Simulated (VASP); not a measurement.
A cell of NiSi₂ (fluorite) near equilibrium:

```yaml
crystal:
  lattice:
    - [0.00000, 2.72557, 2.72557]
    - [2.72557, 0.00000, 2.72557]
    - [2.72557, 2.72557, 0.00000]
  atoms:
    - { symbol: Si, position: [0.25000, 0.25000, 0.25000] }
    - { symbol: Si, position: [0.75000, 0.75000, 0.75000] }
    - { symbol: Ni, position: [0.00000, 0.00000, 0.00000] }
```

Level of theory: PBE GGA, VASP's PBE PAW potentials (set 64) (plane waves; VASP 6.6.1).

| run | ΔE (meV/atom) | σxx | σyy | σzz | largest shear component, with its sign (GPa) | largest force (eV/Å) |
|---|---|---|---|---|---|---|
| as it is | 0.0 | -0.63 | -0.63 | -0.63 | 0.00 | 0.000 |
| after one change | 61.8 | 2.67 | 2.67 | 0.35 | 0.00 | 1.855 |
Stress is in GPa, positive when the cell is compressed.

### Question
Which change was made?
(A) isotropic strain of +3.0 %
(B) atom 3 (Ni) moved by -0.200 Å along z
(C) isotropic strain of +1.0 %
(D) isotropic strain of -0.5 %

### Answer
B, atom 3 (Ni) moved by -0.200 Å along z

The compound is NiSi2 in the fluorite structure. The run is not spin-polarised, so no magnetic state was tried.
